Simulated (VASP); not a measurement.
# ErO (Pm-3m) in VASP: further runs

The runs below take ErO through single point, with PBEsol+U.

Program: VASP 6.6.1. These are calculated values, not measurements. Logs are shortened: lines on timing, memory, paths and dates and some standing lists are left out, and cuts for length are marked.

### 1 The crystal as given

The structure is cubic, space group Pm-3m (No. 221). Conventional cell: a = 2.744 Å, b = 2.744 Å, c = 2.744 Å, α = 90.00°, β = 90.00°, γ = 90.00°. Er (site symmetry m-3m) has 8 O at 2.38 Å as nearest neighbours. O (site symmetry m-3m) has 8 Er at 2.38 Å as nearest neighbours.

The cell comes from a database or a generator and needn't be the stable form of this composition.

### 2 Single point, PBEsol+U, collinear spin, antiferromagnetic start

INCAR

```
SYSTEM = ErO
PREC = Accurate ; ENCUT = 520
EDIFF = 1E-7 ; ISMEAR = 0
SIGMA = 0.05 ; LREAL = .FALSE.
LASPH = .TRUE. ; NELM = 100
ALGO = Normal ; ISIF = 2
LWAVE = .FALSE. ; LCHARG = .TRUE.
ISPIN = 2 ; MAGMOM = 3 -3 0 0
LORBIT = 11 ; LMAXMIX = 6
LDAU = .TRUE. ; LDAUTYPE = 2
LDAUL = 3 -1 ; LDAUU = 7 0
LDAUJ = 0 0 ; LDAUPRINT = 1
GGA = PS ; LELF = .TRUE.
LVHAR = .TRUE. ; NBANDS = 40
```

KPOINTS

```
Automatic mesh
0
G
  6 6 6
  0 0 0
```

POSCAR

```
ErO
1.0
    0.0000000000      2.7442915000      2.7442915000
    2.7442915000      0.0000000000      2.7442915000
    2.7442915000      2.7442915000      0.0000000000
Er O
2 2
Direct
    0.0000000000      0.0000000000      0.0000000000
    0.5000000000      0.5000000000      0.5000000000
    0.2500000000      0.2500000000      0.2500000000
    0.7500000000      0.7500000000      0.7500000000
```

Potentials or basis: VASP PAW PBE potentials, release 64 (Er, O).

Started as:

```
> cat potpaw_PBE.64/Er/POTCAR potpaw_PBE.64/O/POTCAR > POTCAR
> mpirun -np 1 vasp_std > vasp.out
```

OUTCAR:

```text
SYSTEM = ErO
   PREC = Accurate
   ENCUT = 520
   EDIFF = 1E-7
   ISMEAR = 0
   LREAL = .FALSE.
   LASPH = .TRUE.
   NELM = 100
   ISIF = 2
   ISPIN = 2
   LORBIT = 11
   GGA = PS

 ion  position               nearest neighbor table
   1  0.000  0.000  0.000-   3 2.38   4 2.38   4 2.38   4 2.38   4 2.38   3 2.38   3 2.38   3 2.38
                             2 2.74   2 2.74   2 2.74   2 2.74   2 2.74   2 2.74
   2  0.500  0.500  0.500-   3 2.38   4 2.38   3 2.38   3 2.38   3 2.38   4 2.38   4 2.38   4 2.38
                             1 2.74   1 2.74   1 2.74   1 2.74   1 2.74   1 2.74
   3  0.250  0.250  0.250-   1 2.38   2 2.38   1 2.38   1 2.38   1 2.38   2 2.38   2 2.38   2 2.38

   4  0.750  0.750  0.750-   1 2.38   2 2.38   2 2.38   2 2.38   2 2.38   1 2.38   1 2.38   1 2.38

  LATTYP: Found a face centered cubic cell.
 ALAT       =     5.4885830000

  Lattice vectors:

 A1 = (   0.0000000000,   2.7442915000,   2.7442915000)
 A2 = (   2.7442915000,   0.0000000000,   2.7442915000)
 A3 = (   2.7442915000,   2.7442915000,   0.0000000000)

Analysis of symmetry for initial positions (statically):
=====================================================================
 Subroutine PRICEL returns following result:

  LATTYP: Found a simple cubic cell.
 ALAT       =     2.7442915000
[... 12 lines left out ...]
 Subroutine GETGRP returns: Found 48 space group operations
 (whereof 48 operations were pure point group operations)
 out of a pool of 48 trial point group operations.

The static configuration has the point symmetry O_h .

Analysis of symmetry for dynamics (positions and initial velocities):
=====================================================================
 Subroutine PRICEL returns following result:

  LATTYP: Found a simple cubic cell.
 ALAT       =     2.7442915000
[... 12 lines left out ...]
 Subroutine GETGRP returns: Found 48 space group operations
 (whereof 48 operations were pure point group operations)
 out of a pool of 48 trial point group operations.

The dynamic configuration has the point symmetry O_h .

Analysis of structural, dynamic, and magnetic symmetry:
=====================================================================
 Subroutine PRICEL returns following result:

  LATTYP: Found a simple cubic cell.
 ALAT       =     2.7442915000
[... 12 lines left out ...]
 Subroutine GETGRP returns: Found 48 space group operations
 (whereof 48 operations were pure point group operations)
 out of a pool of 48 trial point group operations.

The overall configuration has the point symmetry O_h .

 Subroutine INISYM returns: Found 48 space group operations
 (whereof 48 operations are pure point group operations),
 and found     2 'primitive' translations

----------------------------------------------------------------------------------------
[... 179 lines left out ...]
 -0.0000  0.0000 -0.0000  0.5042  0.0000  0.0000  0.0000
 -0.0000  0.0000 -0.0000  0.0000  0.8083  0.0000  0.2355
 -0.0000 -0.0000 -0.0000  0.0000  0.0000  0.9907 -0.0000
 -0.0000 -0.0000  0.0000  0.0000  0.2355 -0.0000  0.6867

spin component  2

  0.9926  0.0000 -0.0006  0.0000 -0.0000  0.0000 -0.0000
  0.0000  1.0079 -0.0000  0.0000  0.0000 -0.0000 -0.0000
 -0.0006 -0.0000  0.9929  0.0000  0.0000 -0.0000  0.0000
  0.0000  0.0000  0.0000  0.9922  0.0000 -0.0000  0.0000
 -0.0000  0.0000  0.0000  0.0000  0.9929  0.0000  0.0006
  0.0000 -0.0000 -0.0000 -0.0000  0.0000  0.9934 -0.0000
 -0.0000 -0.0000  0.0000  0.0000  0.0006 -0.0000  0.9926

 occupancies and eigenvectors

  o =  0.0196  v =  0.0000 -1.0000  0.0000  0.0000 -0.0000  0.0000 -0.0000  0.0000  0.0000  0.0000  0.0000  0.0000  0.0000  0.0000      0.0000  0.0000  0.0000  0.0000  0.0000  0.0000  0.0000  0.0000  0.0000  0.0000  0.0000  0.0000  0.0000  0.0000
  o =  0.5042  v = -0.0067 -0.0000 -0.0052  0.2285  0.5961  0.0000 -0.7696  0.0000  0.0000  0.0000  0.0000  0.0000  0.0000  0.0000      0.0000  0.0000  0.0000  0.0000  0.0000  0.0000  0.0000  0.0000  0.0000  0.0000  0.0000  0.0000  0.0000  0.0000
  o =  0.5042  v =  0.7905  0.0000  0.6123  0.0058  0.0045  0.0000 -0.0058  0.0000  0.0000  0.0000  0.0000  0.0000  0.0000  0.0000      0.0000  0.0000  0.0000  0.0000  0.0000  0.0000  0.0000  0.0000  0.0000  0.0000  0.0000  0.0000  0.0000  0.0000
  o =  0.5042  v =  0.0032 -0.0000  0.0024 -0.9735  0.1400  0.0000 -0.1807  0.0000  0.0000  0.0000  0.0000  0.0000  0.0000  0.0000      0.0000  0.0000  0.0000  0.0000  0.0000  0.0000  0.0000  0.0000  0.0000  0.0000  0.0000  0.0000  0.0000  0.0000
  o =  0.9907  v =  0.0000 -0.0000 -0.0000 -0.0000  0.6891  0.4902  0.5338  0.0000  0.0000  0.0000  0.0000  0.0000  0.0000  0.0000      0.0000  0.0000  0.0000  0.0000  0.0000  0.0000  0.0000  0.0000  0.0000  0.0000  0.0000  0.0000  0.0000  0.0000
  o =  0.9907  v =  0.0056 -0.0000 -0.0073 -0.0000  0.3875 -0.8716  0.3002  0.0000  0.0000  0.0000  0.0000  0.0000  0.0000  0.0000      0.0000  0.0000  0.0000  0.0000  0.0000  0.0000  0.0000  0.0000  0.0000  0.0000  0.0000  0.0000  0.0000  0.0000
  o =  0.9907  v =  0.6123 -0.0000 -0.7905  0.0000 -0.0036  0.0080 -0.0028  0.0000  0.0000  0.0000  0.0000  0.0000  0.0000  0.0000      0.0000  0.0000  0.0000  0.0000  0.0000  0.0000  0.0000  0.0000  0.0000  0.0000  0.0000  0.0000  0.0000  0.0000
  o =  0.9922  v =  0.0000  0.0000  0.0000  0.0000  0.0000  0.0000  0.0000  0.0013  0.0000  0.0010 -0.9938 -0.0682  0.0000  0.0881      0.0000  0.0000  0.0000  0.0000  0.0000  0.0000  0.0000  0.0000  0.0000  0.0000  0.0000  0.0000  0.0000  0.0000
  o =  0.9922  v =  0.0000  0.0000  0.0000  0.0000  0.0000  0.0000  0.0000  0.7906 -0.0000  0.6124  0.0020 -0.0021 -0.0000  0.0027      0.0000  0.0000  0.0000  0.0000  0.0000  0.0000  0.0000  0.0000  0.0000  0.0000  0.0000  0.0000  0.0000  0.0000
  o =  0.9922  v =  0.0000  0.0000  0.0000  0.0000  0.0000  0.0000  0.0000  0.0029 -0.0000  0.0022 -0.1114  0.6086  0.0000 -0.7856      0.0000  0.0000  0.0000  0.0000  0.0000  0.0000  0.0000  0.0000  0.0000  0.0000  0.0000  0.0000  0.0000  0.0000
  o =  0.9934  v =  0.0000  0.0000  0.0000  0.0000  0.0000  0.0000  0.0000 -0.0036  0.0000  0.0047  0.0000 -0.1488  0.9821 -0.1153      0.0000  0.0000  0.0000  0.0000  0.0000  0.0000  0.0000  0.0000  0.0000  0.0000  0.0000  0.0000  0.0000  0.0000
  o =  0.9934  v =  0.0000  0.0000  0.0000  0.0000  0.0000  0.0000  0.0000 -0.6124 -0.0000  0.7905  0.0000 -0.0037 -0.0069 -0.0029      0.0000  0.0000  0.0000  0.0000  0.0000  0.0000  0.0000  0.0000  0.0000  0.0000  0.0000  0.0000  0.0000  0.0000
  o =  0.9934  v =  0.0000  0.0000  0.0000  0.0000  0.0000  0.0000  0.0000 -0.0036 -0.0000  0.0047 -0.0000  0.7764  0.1882  0.6014      0.0000  0.0000  0.0000  0.0000  0.0000  0.0000  0.0000  0.0000  0.0000  0.0000  0.0000  0.0000  0.0000  0.0000
  o =  1.0079  v =  0.0000  0.0000  0.0000  0.0000  0.0000  0.0000  0.0000  0.0000 -1.0000 -0.0000 -0.0000 -0.0000  0.0000  0.0000      0.0000  0.0000  0.0000  0.0000  0.0000  0.0000  0.0000  0.0000  0.0000  0.0000  0.0000  0.0000  0.0000  0.0000

 number of electron      56.0000006 magnetization       0.0000000

 Free energy of the ion-electron system (eV)
  ---------------------------------------------------
  ext. energy  EPLUGINS =         0.00000000
  ---------------------------------------------------
  free energy    TOTEN  =       -23.83544748 eV

  energy without entropy =      -23.82086827  energy(sigma->0) =      -23.82815787

 E-fermi :   7.4095     XC(G=0): -14.2053

 val. band max:        7.4012392035   @ k =  -0.3333   0.3333   0.1667
 cond. band min:       7.4265574193   @ k =  -0.3333   0.3333   0.1667
 fundamental gap:      0.0253182157
 Fermi energy:         7.4094971458

 spin component 1

 k-point     1 :       0.0000    0.0000    0.0000
  band No.  band energies     occupation
      1     -42.2156      1.00000
      2     -40.8006      1.00000
      3     -17.0118      1.00000
      4     -17.0118      1.00000
      5     -17.0118      1.00000
      6     -15.0091      1.00000
[... 677 lines left out ...]
     39      15.8007      0.00000
     40      16.5044      0.00000
 Fermi energy:         7.4094971458

 spin component 2

 k-point     1 :       0.0000    0.0000    0.0000
  band No.  band energies     occupation
      1     -42.2156      1.00000
      2     -40.8006      1.00000
      3     -17.0118      1.00000
      4     -17.0118      1.00000
      5     -17.0118      1.00000
      6     -15.0091      1.00000
[... 677 lines left out ...]
     39      15.8007      0.00000
     40      16.5044      0.00000

------------------------ aborting loop because EDIFF is reached ----------------------------------------

  FORCE on cell =-STRESS in cart. coord.  units (eV):
  Direction    XX          YY          ZZ          XY          YZ          ZX
  --------------------------------------------------------------------------------------
  -------------------------------------------------------------------------------------
  Total        9.3583196      9.3583196      9.3583196      0.0000000     -0.0000000     -0.0000000
  in kB      362.7335595    362.7335595    362.7335595      0.0000000     -0.0000000     -0.0000000
  external PRESSURE =     362.7335595 kB  Pullay stress =       0.0000000 kB

 VOLUME and BASIS-vectors are now :
 -----------------------------------------------------------------------------
  energy-cutoff  :      520.00
  volume of cell :       41.34
      direct lattice vectors                 reciprocal lattice vectors
     0.000000000  2.744291500  2.744291500    -0.182196388  0.182196388  0.182196388
     2.744291500  0.000000000  2.744291500     0.182196388 -0.182196388  0.182196388
     2.744291500  2.744291500  0.000000000     0.182196388  0.182196388 -0.182196388

 POSITION                                       TOTAL-FORCE (eV/Angst)
 -----------------------------------------------------------------------------------
      0.00000      0.00000      0.00000        -0.000000      0.000000     -0.000000
      2.74429      2.74429      2.74429         0.000000      0.000000      0.000000
      1.37215      1.37215      1.37215         0.000000     -0.000000     -0.000000
      4.11644      4.11644      4.11644        -0.000000     -0.000000      0.000000
 -----------------------------------------------------------------------------------
    total drift:                                0.000000     -0.000000      0.000000

  FREE ENERGIE OF THE ION-ELECTRON SYSTEM (eV)
  ---------------------------------------------------
  free  energy   TOTEN  =       -23.8354474753 eV

  energy  without entropy=      -23.8208682724  energy(sigma->0) =      -23.82815787

 total charge

# of ion       s       p       d       f       tot
--------------------------------------------------
    1        2.071   5.834   0.746  11.455  20.106
    2        2.071   5.834   0.746  11.455  20.106
    3        1.549   3.516   0.000   0.000   5.064
    4        1.549   3.516   0.000   0.000   5.064
--------------------------------------------------
tot          7.238  18.701   1.492  22.910  50.341

 magnetization (x)

# of ion       s       p       d       f       tot
--------------------------------------------------
    1        0.000  -0.027   0.087   2.459   2.519
    2       -0.000   0.027  -0.087  -2.459  -2.519
    3        0.000   0.000   0.000   0.000   0.000
    4        0.000   0.000   0.000   0.000   0.000
--------------------------------------------------
tot          0.000   0.000   0.000   0.000   0.000
```

Wall time 2.1 min (1 thread of Intel Xeon 6975P-C (Granite Rapids), shared host); peak memory 0.22 GiB.

Results:

| Quantity | Value |
| --- | --- |
| Free energy | -23.8354 eV |
| Pressure | 36.3 GPa |
| Band gap on the k mesh | none (metal or under the smearing width) |
| Net moment | 0.00 μB per cell |
| Site moments | Er +2.52, -2.52; O +0.00 μB |
| Valence electrons inside the program's atomic spheres | Er 20.11; O 5.06 |

Eigenvalues of the final occupation matrices:
```
    site  spin  trace                         eigenvalues
site 1 f     1   6.96  0.99 0.99 0.99 0.99 0.99 0.99 1.01
site 1 f     2   4.50  0.02 0.50 0.50 0.50 0.99 0.99 0.99
site 2 f     1   4.50  0.02 0.50 0.50 0.50 0.99 0.99 0.99
site 2 f     2   6.96  0.99 0.99 0.99 0.99 0.99 0.99 1.01
```

Caveat: the magnetic or orbital state may not be the lowest; the pressure on the cell as given is tens of GPa; the PAW data sets were made with another functional, which shifts forces and pressure a little; spin-orbit coupling is left out, which moves the levels of the heavy elements.

### 3 Single point, PBEsol+U, collinear spin, random start

This run uses another cell than the first one: it holds 2 atoms, not 4.

INCAR

```
SYSTEM = ErO
ALGO     = Normal         ! electronic algorithm
EDIFF    = 1E-6           ! SCF threshold, eV
ENCUT    = 520            ! plane-wave cutoff, eV
GGA      = PS             ! functional
ISIF     = 2              ! what is computed and relaxed
ISMEAR   = 0              ! smearing method
ISPIN    = 2              ! spin polarisation
LASPH    = .TRUE.         ! aspherical terms in the spheres
LCHARG   = .FALSE.        ! write CHGCAR
LDAU     = .TRUE.         ! DFT+U
LDAUJ    = 0 0          
LDAUL    = 3 -1           ! shell
LDAUPRINT= 1            
LDAUTYPE = 2            
LDAUU    = 7 0            ! U, eV
LMAXMIX  = 6              ! l up to which the mixer works
LORBIT   = 11             ! projections on sites
LREAL    = .FALSE.        ! projectors in reciprocal space
LWAVE    = .FALSE.        ! write WAVECAR
MAGMOM   = 0.7 0          ! initial moments
NBANDS   = 25             ! bands
NELM     = 150            ! most SCF steps
PREC     = Accurate       ! precision mode
SIGMA    = 0.05           ! smearing width, eV
```

KPOINTS

```
k-points
0
G
  7 7 7
  0 0 0
```

POSCAR

```
ErO
1.0
    2.7442915000      0.0000000000      0.0000000000
    0.0000000000      2.7442915000      0.0000000000
    0.0000000000      0.0000000000      2.7442915000
Er O
1 1
Direct
    0.0000000000      0.0000000000      0.0000000000
    0.5000000000      0.5000000000      0.5000000000
```

Potentials or basis: VASP PAW PBE potentials, release 64 (Er, O).

Started as:

```
> cat potpaw_PBE.64/Er/POTCAR potpaw_PBE.64/O/POTCAR > POTCAR
> mpirun -np 1 vasp_std > vasp.out
```

It took 27 s on 1 thread of Intel Xeon 6975P-C (Granite Rapids), shared host; peak memory 0.15 GiB.

It converged, with:

| Property | Result |
| --- | --- |
| Free energy | -11.4061 eV |
| Pressure | 37.8 GPa |
| Band gap on the k mesh | none (metal or under the smearing width) |
| Net moment | 2.37 μB per cell |
| Site moments | Er +2.35; O -0.01 μB |
| Valence electrons inside the program's atomic spheres | Er 20.13; O 5.07 |

Levels at points of the mesh, in eV from the Fermi level:
Spin up:
```
           k point  band 12  band 13  band 14  band 15  band 16  band 17  band 18  band 19
(0.00, 0.00, 0.00)    -5.19    -3.24    -3.24    -3.24    -1.98    -1.98     3.03     9.18
```
Spin down:
| k point | band 10 | band 11 | band 12 | band 13 | band 14 | band 15 | band 16 | band 17 |
| --- | --- | --- | --- | --- | --- | --- | --- | --- |
| (0.00, 0.00, 0.00) | -2.22 | -2.22 | -1.87 | -1.87 | -0.22 | -0.22 | -0.22 | 3.23 |

Eigenvalues of the final occupation matrices:
```tsv
site	spin	trace	eigenvalues
site 1 f	1	6.95	0.99 0.99 0.99 0.99 0.99 0.99 1.01
site 1 f	2	4.62	0.02 0.55 0.55 0.55 0.98 0.98 0.98
```

Caveat: the magnetic or orbital state may not be the lowest; the pressure on the cell as given is tens of GPa; the PAW data sets were made with another functional, which shifts forces and pressure a little; spin-orbit coupling is left out, which moves the levels of the heavy elements. The state reached can hang on the start; a lower one may exist.

(Part 1 of 2 ends here.)
